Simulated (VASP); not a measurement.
This is an HSE06 screened-hybrid run with VASP's PBE PAW potentials (set 64).

The input files of a VASP run:

POSCAR:
```
CsI
1.0
  4.6652100000   0.0000000000   0.0000000000
  0.0000000000   4.6652100000   0.0000000000
  0.0000000000   0.0000000000   4.6652100000
Cs I
1 1
Cart
 -0.0310609682  -0.0057242127  -0.0059434775
  2.3636659682   2.3383292127   2.3385484775
```

KPOINTS:
```
Automatic mesh
0
Gamma
4 4 4
0 0 0
```

**INCAR**
```
SYSTEM = CsI
PREC = Accurate
ENCUT = 300
EDIFF = 1E-6
NELM = 100
ALGO = Normal
LREAL = .FALSE.
LASPH = .TRUE.
ISMEAR = 0
SIGMA = 0.01
GGA = PE
HFSCREEN = 0.2
AEXX = 0.25
LHFCALC = .TRUE.
PRECFOCK = Fast
ISYM = 3
LMAXMIX = 4
LWAVE = .FALSE.
LCHARG = .FALSE.
ISIF = 2
```

POTCAR, in this order: Cs_sv I (PBE.64 set). Program: vasp_std.

**Question.** What will the output report for the number of irreducible k-points (NKPTS), largest plane-wave count, number of space-group operations, FFT grid (NGX, NGY, NGZ)?

**Answer.** 
```yaml
number of irreducible k-points (NKPTS): 36
largest_plane_wave_count: 1222
number_of_space_group_operations: 1
FFT grid (NGX, NGY, NGZ): 28 × 28 × 28
```

The structure is a computed database's cubic CsI entry (CsCl type) with its atoms displaced slightly from their ideal sites, which leaves only the identity operation and so more irreducible k-points than the ideal crystal has. How the phase stands against others isn't given here. The cell was not relaxed at this level. The run is one of a series of settings (KPOINTS 4×4×4 Γ-centred mesh against the base run), some of them coarse on purpose.
